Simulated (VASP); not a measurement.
These are PBEsol GGA, VASP's PBE PAW potentials (set 64) (plane waves; VASP) values and carry that method's errors.

VASP input:

POSCAR:
```
SrSe
1
    0.0000000000     3.1336313732     3.1336313732
    3.1336313732     0.0000000000     3.1336313732
    3.1336313732     3.1336313732     0.0000000000
Sr Se
1 1
Direct
  0.0000000000   0.0000000000   0.0000000000
  0.5000000000   0.5000000000   0.5000000000
```

**INCAR**
```
SYSTEM = SrSe
PREC = Accurate
ENCUT = 520
EDIFF = 1E-7
NELM = 100
ALGO = Normal
LREAL = .FALSE.
LASPH = .TRUE.
ISMEAR = 0
SIGMA = 0.05
GGA = PS
LMAXMIX = 4
LWAVE = .FALSE.
LCHARG = .FALSE.
ISIF = 2
```

KPOINTS:
```
K-points
0
gamma
  7 7 7
```

POTCAR, in this order: Sr_sv Se (PBE.64 set). Program: vasp_std.

What VASP printed:

OUTCAR:
```
 ion  position               nearest neighbor table
   1  0.000  0.000  0.000-   2 3.13   2 3.13   2 3.13   2 3.13   2 3.13   2 3.13
   2  0.500  0.500  0.500-   1 3.13   1 3.13   1 3.13   1 3.13   1 3.13   1 3.13
  LATTYP: Found a face centered cubic cell.
 ALAT       =     6.2672627464
 Subroutine PRICEL returns:
 Original cell was already a primitive cell.
 Subroutine GETGRP returns: Found 48 space group operations
The static configuration has the point symmetry O_h .
The dynamic configuration has the point symmetry O_h .
 Subroutine INISYM returns: Found 48 space group operations
 Subroutine IBZKPT returns following result:
 Found     20 irreducible k-points:

 Following reciprocal coordinates:
            Coordinates               Weight
  0.000000  0.000000  0.000000      1.000000
  0.142857  0.000000  0.000000      8.000000
  0.285714  0.000000  0.000000      8.000000
  0.428571  0.000000  0.000000      8.000000
  0.142857  0.142857  0.000000      6.000000
  0.285714  0.142857  0.000000     24.000000
  0.428571  0.142857  0.000000     24.000000
 -0.428571  0.142857  0.000000     24.000000
 -0.285714  0.142857  0.000000     24.000000
 -0.142857  0.142857  0.000000     12.000000
  0.285714  0.285714  0.000000      6.000000
  0.428571  0.285714  0.000000     24.000000
 -0.428571  0.285714  0.000000     24.000000
 -0.285714  0.285714  0.000000     12.000000
  0.428571  0.428571  0.000000      6.000000
 -0.428571  0.428571  0.000000     12.000000
  0.428571  0.285714  0.142857     24.000000
 -0.428571  0.285714  0.142857     48.000000
 -0.428571  0.428571  0.142857     24.000000
 -0.285714  0.428571  0.142857     24.000000
   k-points           NKPTS =     20   k-points in BZ     NKDIM =     20   number of bands    NBANDS=     12
   number of dos      NEDOS =    301   number of ions     NIONS =      2
   total plane-waves  NPLWV =  46656
   dimension x,y,z NGX =    36 NGY =   36 NGZ =   36
...
```

**OSZICAR**
```
       N       E                     dE             d eps       ncg     rms          rms(c)
DAV:   1     0.736586592547E+02    0.73659E+02   -0.74681E+03   480   0.119E+03
DAV:   2    -0.585359739895E+01   -0.79512E+02   -0.74343E+02   624   0.212E+02
DAV:   3    -0.989309024455E+01   -0.40395E+01   -0.40150E+01   632   0.452E+01
DAV:   4    -0.100694267166E+02   -0.17634E+00   -0.17618E+00   756   0.793E+00
DAV:   5    -0.100710287960E+02   -0.16021E-02   -0.16019E-02   612   0.866E-01    0.161E+01
DAV:   6    -0.983919542295E+01    0.23183E+00   -0.44750E-01   568   0.358E+00    0.102E+01
DAV:   7    -0.983101189635E+01    0.81835E-02   -0.29655E-01   704   0.346E+00    0.183E+00
DAV:   8    -0.982586516970E+01    0.51467E-02   -0.42919E-02   592   0.109E+00    0.399E-01
DAV:   9    -0.982598697882E+01   -0.12181E-03   -0.13798E-03   588   0.277E-01    0.146E-01
DAV:  10    -0.982614504702E+01   -0.15807E-03   -0.12447E-04   592   0.871E-02    0.161E-02
DAV:  11    -0.982615403668E+01   -0.89897E-05   -0.14692E-05   696   0.235E-02    0.146E-02
DAV:  12    -0.982615510185E+01   -0.10652E-05   -0.20584E-06   616   0.103E-02    0.766E-03
DAV:  13    -0.982615507090E+01    0.30947E-07   -0.10154E-07   448   0.265E-03
   1 F= -.98261551E+01 E0= -.98261551E+01  d E =-.842401E-13
```

**OUTCAR**
```
------------------------ aborting loop because EDIFF is reached ----------------------------------------
  FORCE on cell =-STRESS in cart. coord.  units (eV):
  Direction    XX          YY          ZZ          XY          YZ          ZX
  --------------------------------------------------------------------------------------
  Total       -0.4838707     -0.4838707     -0.4838707      0.0000000      0.0000000     -0.0000000
  in kB      -12.5969716    -12.5969716    -12.5969716      0.0000000      0.0000000     -0.0000000
  external PRESSURE =     -12.5969716 kB  Pullay stress =       0.0000000 kB
  volume of cell :       61.54
      direct lattice vectors                 reciprocal lattice vectors
     0.000000000  3.133631373  3.133631373    -0.159559291  0.159559291  0.159559291
     3.133631373  0.000000000  3.133631373     0.159559291 -0.159559291  0.159559291
     3.133631373  3.133631373  0.000000000     0.159559291  0.159559291 -0.159559291
 POSITION                                       TOTAL-FORCE (eV/Angst)
 -----------------------------------------------------------------------------------
      0.00000      0.00000      0.00000         0.000000     -0.000000     -0.000000
      3.13363      3.13363      3.13363        -0.000000      0.000000      0.000000
 -----------------------------------------------------------------------------------
    total drift:                                0.000000      0.000000      0.000000
  FREE ENERGIE OF THE ION-ELECTRON SYSTEM (eV)
  ---------------------------------------------------
  free  energy   TOTEN  =        -9.8261550709 eV

  energy  without entropy=       -9.8261550709  energy(sigma->0) =       -9.82615507
```
(Selected blocks of OUTCAR.)

OUTCAR:
```
 val. band max:        1.4575761231   @ k =   0.0000   0.0000   0.0000

 cond. band min:       3.6128853446   @ k =   0.4286   0.4286   0.0000


 Fermi energy:         1.6910171233

 k-point     1 :       0.0000    0.0000    0.0000
  band No.  band energies     occupation
      1     -32.4311      2.00000
      2     -14.4248      2.00000
      3     -14.4248      2.00000
      4     -14.4248      2.00000
      5      -9.8266      2.00000
      6       1.4576      2.00000
      7       1.4576      2.00000
      8       1.4576      2.00000
      9       4.2248      0.00000
     10       5.3845      0.00000
     11       5.3845      0.00000
     12       5.3845      0.00000

 k-point     2 :       0.1429    0.0000    0.0000
  band No.  band energies     occupation
      1     -32.4290      2.00000
      2     -14.4811      2.00000
      3     -14.4275      2.00000
      4     -14.4275      2.00000
      5      -9.7055      2.00000
      6       0.6633      2.00000
      7       1.1864      2.00000
      8       1.1864      2.00000
      9       4.9124      0.00000
     10       5.6735      0.00000
     11       5.6879      0.00000
     12       5.6879      0.00000

 k-point     3 :       0.2857    0.0000    0.0000
  band No.  band energies     occupation
      1     -32.4245      2.00000
      2     -14.6006      2.00000
      3     -14.4336      2.00000
      4     -14.4336      2.00000
      5      -9.4313      2.00000
      6      -0.4674      2.00000
      7       0.7057      2.00000
      8       0.7057      2.00000
      9       5.2976      0.00000
     10       6.4819      0.00000
     11       6.4819      0.00000
     12       7.0851      0.00000

 k-point     4 :       0.4286    0.0000    0.0000
  band No.  band energies     occupation
      1     -32.4208      2.00000
      2     -14.6902      2.00000
      3     -14.4385      2.00000
      4     -14.4385      2.00000
      5      -9.2066      2.00000
      6      -1.1514      2.00000
...
```

The compound is SrSe in the rock salt structure. This cell is one point of a volume scan, at 1.03 of the reference volume.
